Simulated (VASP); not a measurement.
# NbCo in VASP: single point with PBE

Aim: the single point of NbCo with PBE.

Program: VASP 6.6.1. These are calculated values, not measurements. Logs are shortened: lines on timing, memory, paths and dates and some standing lists are left out, and cuts for length are marked.

### 1 The cell of the first run

The cell holds a slab with vacuum, 2 atoms: a = 2.882 Å, b = 2.882 Å, c = 16.115 Å, α = 90.00°, β = 90.00°, γ = 109.47°.

### 2 Single point, PBE, collinear spin, ferromagnetic start

File INCAR:

```
ALGO = Normal
EDIFF = 1E-7
ENCUT = 520
GGA = PE
ISIF = 2
ISMEAR = -1
ISPIN = 2
LASPH = T
LCHARG = T
LELF = T
LMAXMIX = 4
LORBIT = 11
LREAL = F
LVHAR = T
LWAVE = F
MAGMOM = 0 1.3
NBANDS = 22
NELM = 150
PREC = Accurate
SIGMA = 0.15
```

File KPOINTS:

```
k-points
0
Gamma
  14 14 1
```

File POSCAR:

```
NbCo
1.0
    1.6639500000     -2.3531810000      0.0000000000
    1.6639500000      2.3531810000      0.0000000000
    0.0000000000      0.0000000000     16.1149170000
Nb Co
1 1
Direct
    0.0000000000      0.0000000000      0.4463230900
    0.5000000000      0.5000000000      0.5536769100
```

Potentials or basis: VASP PAW PBE potentials, release 64 (Nb_sv, Co).

Run with:

```sh
> cat potpaw_PBE.64/Nb_sv/POTCAR potpaw_PBE.64/Co/POTCAR > POTCAR
> mpirun -np 1 vasp_std > vasp.out
```

OUTCAR:

```text
EDIFF = 1E-7
   ENCUT = 520
   GGA = PE
   ISIF = 2
   ISMEAR = -1
   ISPIN = 2
   LASPH = T
   LORBIT = 11
   LREAL = F
   NELM = 150
   PREC = Accurate

 ion  position               nearest neighbor table
   1  0.000  0.000  0.446-   2 2.40   2 2.40   2 2.92   2 2.92
   2  0.500  0.500  0.554-   1 2.40   1 2.40   1 2.92   1 2.92

  LATTYP: Found a base centered orthorhombic cell.
 ALAT       =     3.3279000000
 B/A-ratio  =     1.4142137684
 C/A-ratio  =     4.8423681601

  Lattice vectors:

 A1 = (   1.6639500000,  -2.3531810000,   0.0000000000)
 A2 = (   1.6639500000,   2.3531810000,   0.0000000000)
 A3 = (   0.0000000000,   0.0000000000,  16.1149170000)

Analysis of symmetry for initial positions (statically):
=====================================================================
 Subroutine PRICEL returns:
 Original cell was already a primitive cell.

 Routine SETGRP: Setting up the symmetry group for a
 base centered orthorhombic supercell.

 Subroutine GETGRP returns: Found  4 space group operations
 (whereof  4 operations were pure point group operations)
 out of a pool of  8 trial point group operations.

The static configuration has the point symmetry C_2v.

Analysis of symmetry for dynamics (positions and initial velocities):
=====================================================================
 Subroutine PRICEL returns:
 Original cell was already a primitive cell.

 Routine SETGRP: Setting up the symmetry group for a
 base centered orthorhombic supercell.

 Subroutine GETGRP returns: Found  4 space group operations
 (whereof  4 operations were pure point group operations)
 out of a pool of  8 trial point group operations.

The dynamic configuration has the point symmetry C_2v.

Analysis of structural, dynamic, and magnetic symmetry:
=====================================================================
 Subroutine PRICEL returns:
 Original cell was already a primitive cell.

 Routine SETGRP: Setting up the symmetry group for a
 base centered orthorhombic supercell.

 Subroutine GETGRP returns: Found  4 space group operations
 (whereof  4 operations were pure point group operations)
 out of a pool of  8 trial point group operations.

The overall configuration has the point symmetry C_2v.

 Subroutine INISYM returns: Found  4 space group operations
 (whereof  4 operations are pure point group operations),
 and found     1 'primitive' translations

----------------------------------------------------------------------------------------

                                     Primitive cell

  volume of cell :     126.1983

  direct lattice vectors                    reciprocal lattice vectors
     1.663950000 -2.353181000  0.000000000     0.300489798 -0.212478343  0.000000000
     1.663950000  2.353181000  0.000000000     0.300489798  0.212478343  0.000000000
     0.000000000  0.000000000 16.114917000     0.000000000  0.000000000  0.062054307

  length of vectors
     2.882046221  2.882046221 16.114917000     0.368023322  0.368023322  0.062054307

  position of ions in fractional coordinates (direct lattice)
     0.000000000  0.000000000  0.446323090
     0.500000000  0.500000000  0.553676910

  ion indices of the primitive-cell ions
   primitive index   ion index
                 1           1
                 2           2

----------------------------------------------------------------------------------------

 KPOINTS: k-points

Automatic generation of k-mesh.
 Grid dimensions read from file:
 generate k-points for:   14   14    1

 Generating k-lattice:

  Cartesian coordinates                     Fractional coordinates (reciprocal lattice)
     0.021463557 -0.015177025  0.000000000     0.071428571  0.000000000  0.000000000
     0.021463557  0.015177025  0.000000000     0.000000000  0.071428571  0.000000000
     0.000000000  0.000000000  0.062054307     0.000000000  0.000000000  1.000000000

  Length of vectors
     0.026287380  0.026287380  0.062054307

  Shift w.r.t. Gamma in fractional coordinates (k-lattice)
     0.000000000  0.000000000  0.000000000

 Subroutine IBZKPT returns following result:
 ===========================================

 Found     57 irreducible k-points:

 Following reciprocal coordinates:
            Coordinates               Weight
  0.000000  0.000000  0.000000      1.000000
  0.071429  0.000000  0.000000      4.000000
  0.142857  0.000000  0.000000      4.000000
  0.214286  0.000000  0.000000      4.000000
  0.285714  0.000000  0.000000      4.000000
  0.357143  0.000000  0.000000      4.000000
[... 16 lines left out ...]
  0.214286  0.142857  0.000000      4.000000
  0.285714  0.142857  0.000000      4.000000
 [... further k-points ...]
   k-points           NKPTS =     57   k-points in BZ     NKDIM =     57   number of bands    NBANDS=     22
   number of dos      NEDOS =    301   number of ions     NIONS =      2
   total plane-waves  NPLWV =  69120
   dimension x,y,z NGX =    24 NGY =   24 NGZ =  120
   dimension x,y,z NGXF=    48 NGYF=   48 NGZF=  240
   ions per type =               1   1
   NGX,Y,Z   is equivalent  to a cutoff of  13.84, 13.84, 12.38 a.u.
   NGXF,Y,Z  is equivalent  to a cutoff of  27.69, 27.69, 24.76 a.u.
 SYSTEM =  unknown system
   PREC   = accura    normal or accurate (medium, high low for compatibility)
   ISTART =      0    job   : 0-new  1-cont  2-samecut
   ICHARG =      2    charge: 1-file 2-atom 10-const
   ISPIN  =      2    spin polarized calculation?
   LNONCOLLINEAR =      F non collinear calculations
   LSORBIT =      F    spin-orbit coupling
   LASPH  =      T    aspherical Exc in radial PAW
   ENCUT  =  520.0 eV  38.22 Ry    6.18 a.u.   5.36  5.36 29.96*2*pi/ulx,y,z
   NELM   =    150;   NELMIN=  2; NELMDL= -5     # of ELM steps
   EDIFF  = 0.1E-06   stopping-criterion for ELM
   LREAL  =      F    real-space projection
   EDIFFG = 0.1E-05   stopping-criterion for IOM
   NSW    =      0    number of steps for IOM
   IBRION =     -1    ionic relax: 0-MD 1-quasi-New 2-CG
   NFREE  =      0    steps in history (QN), initial steepest desc. (CG)
   ISIF   =      2    stress and relaxation
   ISYM   =      2    0-nonsym 1-usesym 2-fastsym
   POTIM  = 0.5000    time-step for ionic-motion
   TEBEG  =    0.0;   TEEND  =   0.0 temperature during run
   PSTRESS=    0.0 pullay stress
   NELECT =      22.0000    total number of electrons
   NUPDOWN=      -1.0000    fix difference up-down
   EMIN   =  10.00;   EMAX   =-10.00  energy-range for DOS
   EFERMI =   0.00;   METHOD = LEGACY
   ISMEAR =    -1;   SIGMA  =   0.15  broadening in eV -4-tet -1-fermi 0-gaus
   EFERMI_NEDOS =   21; number of points for ismear=-14 and -15
   IALGO  =     38    algorithm
   IMIX   =      4    mixing-type and parameters
     AMIX     =   0.40;   BMIX     =  1.00
     AMIX_MAG =   1.60;   BMIX_MAG =  1.00
  volume/ion in A,a.u.               =      63.10       425.81
  Fermi-wavevector in a.u.,A,eV,Ry     =   0.914530  1.728211 11.379432  0.836365
  Thomas-Fermi vector in A             =   2.039167
   LORBIT       =     11    0 simple, 1 ext, 2 COOP (PROOUT), +10 PAW based schemes
   GGA     = PE    functional components
   LHFCALC =     F    Hartree Fock is set to
   AEXX    =    0.0000 exact exchange contribution
   IVDW    =     0    specifies the selected vdW correction
   LEPSILON=     F    determine dielectric tensor
   LRPA    =     F    only Hartree local field effects (RPA)
 spin polarized calculation
  energy-cutoff  :      520.00
  volume of cell :      126.20
 maximum number of plane-waves:      3435
 NGX is ok and might be reduce to    24
   NGX = 11   NGY = 11   NGZ = 59

 number of electron      22.0000001 magnetization       1.5453919

 Free energy of the ion-electron system (eV)
  ---------------------------------------------------
  ext. energy  EPLUGINS =         0.00000000
  ---------------------------------------------------
  free energy    TOTEN  =       -15.01750345 eV

  energy without entropy =      -14.77058358  energy(sigma->0) =      -14.89404352

 E-fermi :  -0.6567     XC(G=0):  -4.2376

 val. band max:       -0.6579390349   @ k =   0.2143   0.1429   0.0000
 cond. band min:      -0.6499510074   @ k =   0.4286   0.2143   0.0000
 fundamental gap:      0.0079880274
 Fermi energy:        -0.6566673984

 spin component 1

 k-point     1 :       0.0000    0.0000    0.0000
  band No.  band energies     occupation
      1     -55.6710      1.00000
      2     -31.8227      1.00000
      3     -31.3032      1.00000
      4     -31.1128      1.00000
      5      -6.3731      1.00000
      6      -4.7650      1.00000
[... 14 lines left out ...]
     21       6.7925      0.00000
     22       9.3216      0.00000

 k-point     2 :       0.0714    0.0000    0.0000
  band No.  band energies     occupation
      1     -55.6655      1.00000
      2     -31.8168      1.00000
      3     -31.3291      1.00000
      4     -31.1369      1.00000
      5      -6.2381      1.00000
      6      -4.6684      1.00000
[... 14 lines left out ...]
     21       6.8860      0.00000
     22       9.4636      0.00000

 k-point     3 :       0.1429    0.0000    0.0000
  band No.  band energies     occupation
      1     -55.6502      1.00000
      2     -31.8003      1.00000
      3     -31.4268      1.00000
      4     -31.1780      1.00000
      5      -5.8614      1.00000
      6      -4.4075      1.00000
[... 14 lines left out ...]
     21       7.1632      0.00000
     22       9.8677      0.00000
[... 476 lines left out ...]
 k-point    23 :       0.2143    0.1429    0.0000
  band No.  band energies     occupation
      1     -55.6030      1.00000
      2     -31.7489      1.00000
      3     -31.6561      1.00000
      4     -31.3822      1.00000
      5      -4.5232      1.00000
      6      -3.7857      1.00000
[... 14 lines left out ...]
     21       8.3513      0.00000
     22       8.7538      0.00000

 k-point    24 :       0.2857    0.1429    0.0000
  band No.  band energies     occupation
      1     -55.5795      1.00000
      2     -31.8244      1.00000
      3     -31.7238      1.00000
      4     -31.4088      1.00000
      5      -4.0856      1.00000
      6      -3.8919      1.00000
[... 14 lines left out ...]
     21       8.6156      0.00000
     22       9.0475      0.00000

 [... further k-points ...]

 spin component 2

 k-point     1 :       0.0000    0.0000    0.0000
  band No.  band energies     occupation
      1     -55.5859      1.00000
      2     -31.7929      1.00000
      3     -31.2198      1.00000
      4     -30.9531      1.00000
      5      -6.2564      1.00000
      6      -4.3164      1.00000
[... 14 lines left out ...]
     21       6.8623      0.00000
     22       9.4192      0.00000

 k-point     2 :       0.0714    0.0000    0.0000
  band No.  band energies     occupation
      1     -55.5805      1.00000
      2     -31.7871      1.00000
      3     -31.2447      1.00000
      4     -30.9777      1.00000
      5      -6.1239      1.00000
      6      -4.2065      1.00000
[... 14 lines left out ...]
     21       6.9568      0.00000
     22       9.5610      0.00000

 k-point     3 :       0.1429    0.0000    0.0000
  band No.  band energies     occupation
      1     -55.5654      1.00000
      2     -31.7707      1.00000
      3     -31.3331      1.00000
      4     -31.0265      1.00000
      5      -5.7527      1.00000
      6      -3.9040      1.00000
[... 14 lines left out ...]
     21       7.2369      0.00000
     22       9.9667      0.00000
[... 476 lines left out ...]
 k-point    23 :       0.2143    0.1429    0.0000
  band No.  band energies     occupation
      1     -55.5187      1.00000
      2     -31.7199      1.00000
      3     -31.5621      1.00000
      4     -31.2269      1.00000
      5      -4.4250      1.00000
      6      -3.0674      1.00000
[... 14 lines left out ...]
     21       8.4385      0.00000
     22       8.9858      0.00000

 k-point    24 :       0.2857    0.1429    0.0000
  band No.  band energies     occupation
      1     -55.4955      1.00000
      2     -31.7169      1.00000
      3     -31.6934      1.00000
      4     -31.2663      1.00000
      5      -3.9215      1.00000
      6      -3.2478      1.00000
[... 14 lines left out ...]
     21       8.7495      0.00000
     22       9.1433      0.00000

 [... further k-points ...]

------------------------ aborting loop because EDIFF is reached ----------------------------------------

  FORCE on cell =-STRESS in cart. coord.  units (eV):
  Direction    XX          YY          ZZ          XY          YZ          ZX
  --------------------------------------------------------------------------------------
  -------------------------------------------------------------------------------------
  Total       -2.4774663     -3.1682611     -0.0102172      0.0000000      0.0000000      0.0000000
  in kB      -31.4531879    -40.2233162     -0.1297144      0.0000000      0.0000000      0.0000000
  external PRESSURE =     -23.9354062 kB  Pullay stress =       0.0000000 kB

 VOLUME and BASIS-vectors are now :
 -----------------------------------------------------------------------------
  energy-cutoff  :      520.00
  volume of cell :      126.20
      direct lattice vectors                 reciprocal lattice vectors
     1.663950000 -2.353181000  0.000000000     0.300489798 -0.212478343  0.000000000
     1.663950000  2.353181000  0.000000000     0.300489798  0.212478343  0.000000000
     0.000000000  0.000000000 16.114917000     0.000000000  0.000000000  0.062054307

 POSITION                                       TOTAL-FORCE (eV/Angst)
 -----------------------------------------------------------------------------------
      0.00000      0.00000      7.19246         0.000000      0.000000     -0.002324
      1.66395      0.00000      8.92246         0.000000      0.000000      0.002324
 -----------------------------------------------------------------------------------
    total drift:                                0.000000     -0.000000      0.000335

  FREE ENERGIE OF THE ION-ELECTRON SYSTEM (eV)
  ---------------------------------------------------
  free  energy   TOTEN  =       -15.0175034541 eV

  energy  without entropy=      -14.7705835780  energy(sigma->0) =      -14.89404352

 total charge

# of ion       s       p       d       tot
------------------------------------------
    1        2.230   5.975   2.486  10.692
    2        0.473   0.295   7.301   8.069
--------------------------------------------------
tot          2.704   6.270   9.788  18.762

 magnetization (x)

# of ion       s       p       d       tot
------------------------------------------
    1        0.000   0.006   0.115   0.121
    2        0.008  -0.008   1.290   1.290
--------------------------------------------------
tot          0.008  -0.002   1.405   1.411
```

Run time: 11 min. Hardware: 1 thread of Intel Xeon Platinum 8375C at 2.90GHz (Ice Lake), shared host; peak memory 0.48 GiB.

What came out:

| Item | Value |
| --- | --- |
| Free energy | -15.0175 eV |
| Net moment | 1.55 μB per cell |
| Site moments | Nb +0.12; Co +1.29 μB |
| Valence electrons inside the program's atomic spheres | Nb 10.69; Co 8.07 |

Forces in eV/Å, atoms in the order of the input:
```
Nb   0.000  0.000 -0.002
Co   0.000  0.000  0.002
```
